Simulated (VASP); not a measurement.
Level of theory: PBE GGA with D3 dispersion (Becke-Johnson damping), VASP's PBE PAW potentials (set 64) (plane waves; VASP).

A VASP calculation is set up with these files.

INCAR:
```
SYSTEM = Be2C
PREC = Accurate
ENCUT = 520
EDIFF = 1E-7
NELM = 100
ALGO = Normal
LREAL = .FALSE.
LASPH = .TRUE.
ISMEAR = 0
SIGMA = 0.05
GGA = PE
IVDW = 12
LWAVE = .FALSE.
LCHARG = .FALSE.
ISIF = 2
```

**POSCAR**
```
Be2C
3.0835560
  0.0000000000   0.7071066711   0.7071066711
  0.7071066711   0.0000000000   0.7071066711
  0.7071066711   0.7071066711   0.0000000000
Be C
2 1
Cart
  0.3535533355   0.3535533355   0.3535533355
  1.0606600066   1.0606600066   1.0606600066
  0.0000000000   0.0000000000   0.0000000000
```

### KPOINTS
```
Automatic mesh
0
Gamma
9 9 9
0 0 0
```

POTCAR, in this order: Be C (PBE.64 set). Program: vasp_std.

The resulting files:

File OUTCAR:
```
 ion  position               nearest neighbor table
   1  0.250  0.250  0.250-   3 1.89   3 1.89   3 1.89   3 1.89   2 2.18   2 2.18   2 2.18   2 2.18
                             2 2.18   2 2.18
   2  0.750  0.750  0.750-   3 1.89   3 1.89   3 1.89   3 1.89   1 2.18   1 2.18   1 2.18   1 2.18
                             1 2.18   1 2.18
   3  0.000  0.000  0.000-   2 1.89   2 1.89   2 1.89   1 1.89   2 1.89   1 1.89   1 1.89   1 1.89
  LATTYP: Found a face centered cubic cell.
 ALAT       =     4.3608060366
 Subroutine PRICEL returns:
 Original cell was already a primitive cell.
 Subroutine GETGRP returns: Found 48 space group operations
The static configuration has the point symmetry O_h .
The dynamic configuration has the point symmetry O_h .
 Subroutine INISYM returns: Found 48 space group operations
 Subroutine IBZKPT returns following result:
 Found     35 irreducible k-points:

 Following reciprocal coordinates:
            Coordinates               Weight
  0.000000  0.000000  0.000000      1.000000
  0.111111  0.000000  0.000000      8.000000
  0.222222  0.000000  0.000000      8.000000
  0.333333  0.000000  0.000000      8.000000
  0.444444  0.000000  0.000000      8.000000
  0.111111  0.111111  0.000000      6.000000
  0.222222  0.111111  0.000000     24.000000
  0.333333  0.111111  0.000000     24.000000
  0.444444  0.111111  0.000000     24.000000
 -0.444444  0.111111  0.000000     24.000000
 -0.333333  0.111111  0.000000     24.000000
 -0.222222  0.111111  0.000000     24.000000
 -0.111111  0.111111  0.000000     12.000000
  0.222222  0.222222  0.000000      6.000000
  0.333333  0.222222  0.000000     24.000000
  0.444444  0.222222  0.000000     24.000000
 -0.444444  0.222222  0.000000     24.000000
 -0.333333  0.222222  0.000000     24.000000
 -0.222222  0.222222  0.000000     12.000000
  0.333333  0.333333  0.000000      6.000000
  0.444444  0.333333  0.000000     24.000000
 -0.444444  0.333333  0.000000     24.000000
 -0.333333  0.333333  0.000000     12.000000
  0.444444  0.444444  0.000000      6.000000
 -0.444444  0.444444  0.000000     12.000000
  0.333333  0.222222  0.111111     24.000000
  0.444444  0.222222  0.111111     48.000000
 -0.444444  0.222222  0.111111     48.000000
  0.444444  0.333333  0.111111     24.000000
 -0.444444  0.333333  0.111111     48.000000
 -0.333333  0.333333  0.111111     48.000000
 -0.222222  0.333333  0.111111     24.000000
 -0.444444  0.444444  0.111111     24.000000
 -0.333333  0.444444  0.111111     24.000000
 -0.333333  0.444444  0.222222     24.000000
   k-points           NKPTS =     35   k-points in BZ     NKDIM =     35   number of bands    NBANDS=      8
   number of dos      NEDOS =    301   number of ions     NIONS =      3
   total plane-waves  NPLWV =  13824
   dimension x,y,z NGX =    24 NGY =   24 NGZ =   24
   dimension x,y,z NGXF=    48 NGYF=   48 NGZF=   48
   ions per type =               2   1
   PREC   = accura    normal or accurate (medium, high low for compatibility)
   ISTART =      0    job   : 0-new  1-cont  2-samecut
   ICHARG =      2    charge: 1-file 2-atom 10-const
   ISPIN  =      1    spin polarized calculation?
   LNONCOLLINEAR =      F non collinear calculations
   LSORBIT =      F    spin-orbit coupling
   INIWAV =      1    electr: 0-lowe 1-rand  2-diag
   ENCUT  =  520.0 eV  38.22 Ry    6.18 a.u.   5.73  5.73  5.73*2*pi/ulx,y,z
   NELM   =    100;   NELMIN=  2; NELMDL= -5     # of ELM steps
   EDIFF  = 0.1E-06   stopping-criterion for ELM
   LREAL  =      F    real-space projection
   NLSPLINE    = F    spline interpolate recip. space projectors
   LMAXMIX     =    2 max onsite mixed and CHGCAR
   VOSKOWN=      0    Vosko Wilk Nusair interpolation
   EDIFFG = 0.1E-05   stopping-criterion for IOM
...
```

OSZICAR:
```
       N       E                     dE             d eps       ncg     rms          rms(c)
DAV:   1     0.529808006452E+01    0.52981E+01   -0.41395E+03   560   0.920E+02
DAV:   2    -0.181006414274E+02   -0.23399E+02   -0.22382E+02   888   0.131E+02
DAV:   3    -0.185294265320E+02   -0.42879E+00   -0.42140E+00   696   0.183E+01
DAV:   4    -0.185313801390E+02   -0.19536E-02   -0.19536E-02   912   0.124E+00
DAV:   5    -0.185313809302E+02   -0.79119E-06   -0.79136E-06   664   0.161E-02    0.528E+00
DAV:   6    -0.175104838603E+02    0.10209E+01   -0.41792E+00   568   0.114E+01    0.209E+00
DAV:   7    -0.174593622525E+02    0.51122E-01   -0.14463E-01   808   0.316E+00    0.124E+00
DAV:   8    -0.174504100904E+02    0.89522E-02   -0.97036E-03   568   0.145E+00    0.149E-01
DAV:   9    -0.174504472193E+02   -0.37129E-04   -0.56892E-05   936   0.733E-02    0.115E-01
DAV:  10    -0.174504929102E+02   -0.45691E-04   -0.15033E-04   624   0.104E-01    0.127E-02
DAV:  11    -0.174504887901E+02    0.41200E-05   -0.40996E-05   664   0.361E-02    0.279E-03
DAV:  12    -0.174504886748E+02    0.11538E-06   -0.11674E-06   656   0.102E-02    0.139E-03
DAV:  13    -0.174504886938E+02   -0.19061E-07   -0.83966E-08   400   0.235E-03
   1 F= -.18366303E+02 E0= -.18366303E+02  d E =-.706653E-13
```

### OUTCAR
```
------------------------ aborting loop because EDIFF is reached ----------------------------------------
 Edisp (eV)   -0.91581
  FORCE on cell =-STRESS in cart. coord.  units (eV):
  Direction    XX          YY          ZZ          XY          YZ          ZX
  --------------------------------------------------------------------------------------
  Total      -1.44671    -1.44671    -1.44671    -0.00000     0.00000    -0.00000
  in kB    -111.80270  -111.80270  -111.80270    -0.00000     0.00000    -0.00000
  external pressure =     -111.80 kB  Pullay stress =        0.00 kB
  volume of cell :       20.73
      direct lattice vectors                 reciprocal lattice vectors
     0.000000000  2.180403018  2.180403018    -0.229315404  0.229315404  0.229315404
     2.180403018  0.000000000  2.180403018     0.229315404 -0.229315404  0.229315404
     2.180403018  2.180403018  0.000000000     0.229315404  0.229315404 -0.229315404
  FREE ENERGIE OF THE ION-ELECTRON SYSTEM (eV)
  ---------------------------------------------------
  free  energy   TOTEN  =       -18.3663025377 eV

  energy  without entropy=      -18.3663025377  energy(sigma->0) =      -18.36630254
```
(Selected blocks of OUTCAR.)

The compound is Be2C in the antifluorite structure. This cell is one point of a volume scan, at 1.06 of the reference volume.
